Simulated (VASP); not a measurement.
# ZrTlSb (P1) in VASP: further runs, part 2 of 2

VASP 6.6.1. Earlier steps stand in the parts before.

## Step 3: Single point, PBE

INCAR reads:

```
SYSTEM = ZrTlSb
ALGO = Fast ; EDIFF = 1E-6
ENCUT = 520 ; GGA = PE
ISIF = 2 ; ISMEAR = -1
LASPH = .True. ; LCHARG = .True.
LELF = .True. ; LREAL = .False.
LVHAR = .True. ; LWAVE = .False.
NBANDS = 39 ; NELM = 100
PREC = Accurate ; SIGMA = 0.05
```

KPOINTS reads:

```
k-points
0
Gamma
  4 4 2
  0 0 0
```

POSCAR reads:

```
ZrTlSb
1.0
    2.3537210000      4.0203000000      0.0252830000
   -2.3147520000      3.9978020000     -0.0253080000
    0.0855520000     -0.0000240000      7.8808690000
Tl Zr Sb
2 2 2
Direct
    0.3218114387      0.3182369924      0.2504952922
    0.6629249328      0.6630661617      0.7639492735
    0.9462614804      0.0776596623      0.9992792777
    0.0172562108      0.0289274443      0.5141148529
    0.3513438414      0.2955696552      0.7335196475
    0.6847481152      0.6212261080      0.2426986800
```

Potentials or basis: VASP PAW PBE potentials, release 64 (Tl_d, Zr_sv, Sb).

Started as:

```
> cat potpaw_PBE.64/Tl_d/POTCAR potpaw_PBE.64/Zr_sv/POTCAR potpaw_PBE.64/Sb/POTCAR > POTCAR
> mpirun -np 1 vasp_std > vasp.out
```

OUTCAR:

```text
SYSTEM = ZrTlSb
   EDIFF = 1E-6
   ENCUT = 520
   GGA = PE
   ISIF = 2
   ISMEAR = -1
   LASPH = .True.
   LREAL = .False.
   NELM = 100
   PREC = Accurate

 ion  position               nearest neighbor table
   1  0.322  0.318  0.250-   6 2.58   6 2.68   6 2.80   4 3.16   3 3.19   3 3.20   4 3.51   4 3.54
                             3 3.67   5 3.81
   2  0.663  0.663  0.764-   5 2.56   5 2.73   5 2.80   3 3.02   4 3.20   4 3.31   3 3.36   3 3.42
                             4 3.49   6 3.78
   3  0.946  0.078  0.999-   6 2.88   2 3.02   1 3.19   1 3.20   5 3.24   5 3.29   2 3.36   2 3.42
                             6 3.49   6 3.61   1 3.67   5 3.74   4 3.83
   4  0.017  0.029  0.514-   5 2.97   1 3.16   5 3.19   2 3.20   6 3.24   2 3.31   6 3.43   5 3.45
                             2 3.49   1 3.51   1 3.54   6 3.66   3 3.83
   5  0.351  0.296  0.734-   2 2.56   2 2.73   2 2.80   4 2.97   4 3.19   3 3.24   3 3.29   4 3.45
                             3 3.74   1 3.81
   6  0.685  0.621  0.243-   1 2.58   1 2.68   1 2.80   3 2.88   4 3.24   4 3.43   3 3.49   3 3.61
                             4 3.66   2 3.78

  LATTYP: Found a triclinic cell.
 ALAT       =     4.6688013195
 B/A-ratio  =     2.3879608510
 C/A-ratio  =     0.9978356896
 COS(alpha) =     0.0010790756
[... 193 lines left out ...]
 Fermi energy:         9.2850043295

 k-point     1 :       0.0000    0.0000    0.0000
  band No.  band energies     occupation
      1     -40.5993      2.00000
      2     -40.5813      2.00000
      3     -18.6514      2.00000
      4     -18.6414      2.00000
      5     -18.6300      2.00000
      6     -18.6259      2.00000
[... 829 lines left out ...]
     38      11.5553      0.00000
     39      12.5712      0.00000

------------------------ aborting loop because EDIFF is reached ----------------------------------------

  FORCE on cell =-STRESS in cart. coord.  units (eV):
  Direction    XX          YY          ZZ          XY          YZ          ZX
  --------------------------------------------------------------------------------------
  -------------------------------------------------------------------------------------
  Total       15.8560272     13.9947747     -0.9983968     -0.0456763      0.5763060      0.4646690
  in kB      172.2565289    152.0362744    -10.8463720     -0.4962178      6.2608671      5.0480653
  external PRESSURE =     104.4821438 kB  Pullay stress =       0.0000000 kB

 VOLUME and BASIS-vectors are now :
 -----------------------------------------------------------------------------
  energy-cutoff  :      520.00
  volume of cell :      147.48
      direct lattice vectors                 reciprocal lattice vectors
     2.353721000  4.020300000  0.025283000     0.213631902  0.123679509 -0.002318738
    -2.314752000  3.997802000 -0.025308000    -0.214834143  0.125761923  0.002332548
     0.085552000 -0.000024000  7.880869000    -0.001375264  0.000007080  0.126904489

 POSITION                                       TOTAL-FORCE (eV/Angst)
 -----------------------------------------------------------------------------------
      0.04224      2.56602      1.97420         1.278308      0.412510      0.174407
      0.09086      5.31595      6.02056         1.162639     -0.331081      0.468241
      2.13296      4.11470      7.89715         0.226711     -0.465844     -0.576508
      0.01764      0.18501      4.05138         0.482484     -0.368193     -0.018851
      0.20555      2.59412      5.78218        -1.390702      0.739604     -0.434589
      0.19448      5.23643      1.91427        -1.759441      0.013005      0.387301
 -----------------------------------------------------------------------------------
    total drift:                               -0.006330      0.006003      0.002775

  FREE ENERGIE OF THE ION-ELECTRON SYSTEM (eV)
  ---------------------------------------------------
  free  energy   TOTEN  =       -26.0493648172 eV

  energy  without entropy=      -25.9970544776  energy(sigma->0) =      -26.02320965
```

Wall time 1.9 min (1 thread of Intel Xeon 6975P-C (Granite Rapids), shared host); peak memory 0.33 GiB.

What came out:

| Quantity | Value |
| --- | --- |
| Free energy | -26.0494 eV |
| Pressure | 10.4 GPa |
| Largest force | 1.802 eV/Å |
| Band gap on the k mesh | none (metal or under the smearing width) |

Forces on the atoms (eV/Å):
```
Tl   1.278  0.413  0.174
Tl   1.163 -0.331  0.468
Zr   0.227 -0.466 -0.577
Zr   0.482 -0.368 -0.019
Sb  -1.391  0.740 -0.435
Sb  -1.759  0.013  0.387
```

Stress tensor (GPa, compression positive):
```
17.23 -0.05  0.50
-0.05 15.20  0.63
 0.50  0.63 -1.08
```

Caveat: the k mesh is coarse (spacing up to 0.40 Å⁻¹), so the values aren't converged; forces of over 1 eV/Å show positions far from the minimum, so gaps and moduli don't describe the material at rest. The run has no spin-orbit coupling, so splittings on Sb, Tl are missing.

## Step 4: Single point, PBE

INCAR reads:

```
  PREC = Accurate
  ENCUT = 520
  EDIFF = 1E-6
  ISMEAR = -1
  SIGMA = 0.05
  LREAL = False
  LASPH = True
  NELM = 100
  ALGO = Fast
  ISIF = 2
  LWAVE = False
  LCHARG = False
  GGA = PE
  NBANDS = 39
```

KPOINTS reads:

```
Automatic mesh
0
Gamma
  4 4 2
```

POSCAR reads:

```
ZrTlSb
1.0
    2.3537210000      4.0203000000      0.0252830000
   -2.3147520000      3.9978020000     -0.0253080000
    0.0855520000     -0.0000240000      7.8808690000
Tl Zr Sb
2 2 2
Direct
    0.3265310949      0.3113205892      0.2514594794
    0.6741457510      0.6502668714      0.7650730556
    0.9217039928      0.1049092495      0.9987358756
    0.0251323678      0.0314354815      0.5203824791
    0.3469850809      0.3026293677      0.7255103619
    0.6748475476      0.6249657272      0.2429145139
```

Started as:

```
> cat potpaw_PBE.64/Tl_d/POTCAR potpaw_PBE.64/Zr_sv/POTCAR potpaw_PBE.64/Sb/POTCAR > POTCAR
> mpirun -np 1 vasp_std > vasp.out
```

Run time: 2 min. Hardware: 1 thread of Intel Xeon 6975P-C (Granite Rapids), shared host; peak memory 0.33 GiB.

The run converged. Its results:

```
Free energy            : -26.1223 eV
Pressure               : 11.0 GPa
Largest force          : 1.467 eV/Å
Band gap on the k mesh : none (metal or under the smearing width)
```

Forces in eV/Å, atoms in the order of the input:
```
Tl   0.585 -0.072  0.195
Tl  -0.356  0.303  0.449
Zr   0.672 -0.738 -0.632
Zr   0.664 -0.551 -0.312
Sb  -0.298  0.596 -0.277
Sb  -1.268  0.463  0.577
```

Stress tensor (GPa, compression positive):
```
16.19 -0.04  0.14
-0.04 16.11  0.86
 0.14  0.86  0.64
```

Levels at points of the mesh, in eV from the Fermi level:
| k point | band 27 | band 28 | band 29 | band 30 | band 31 | band 32 | band 33 | band 34 |
| --- | --- | --- | --- | --- | --- | --- | --- | --- |
| (0.00, 0.00, 0.00) | -2.12 | -1.77 | -1.12 | -0.55 | -0.50 | -0.19 | -0.01 | 0.84 |
| (0.50, 0.00, 0.00) | -2.18 | -1.38 | -0.57 | 0.25 | 0.37 | 0.50 | 0.94 | 1.01 |
| (0.00, 0.50, 0.00) | -2.66 | -1.45 | -0.48 | 0.41 | 0.54 | 0.78 | 0.92 | 1.11 |
| (0.50, 0.50, 0.00) | -2.39 | -1.46 | -0.77 | 0.34 | 0.50 | 0.60 | 0.91 | 1.09 |
| (0.00, 0.00, 0.50) | -2.47 | -2.18 | -0.77 | -0.65 | -0.58 | -0.40 | 0.21 | 0.56 |
| (0.50, 0.00, 0.50) | -1.68 | -1.62 | -1.27 | -0.96 | 0.43 | 0.62 | 0.70 | 0.97 |
| (0.00, 0.50, 0.50) | -2.15 | -1.61 | -1.35 | -0.86 | 0.64 | 0.73 | 0.80 | 0.91 |
| (0.50, 0.50, 0.50) | -1.98 | -1.71 | -1.39 | -1.03 | 0.48 | 0.67 | 0.79 | 0.93 |

Caveat: the k mesh is coarse (spacing up to 0.40 Å⁻¹), so the values aren't converged; forces of over 1 eV/Å show positions far from the minimum, so gaps and moduli don't describe the material at rest. The run has no spin-orbit coupling, so splittings on Sb, Tl are missing.
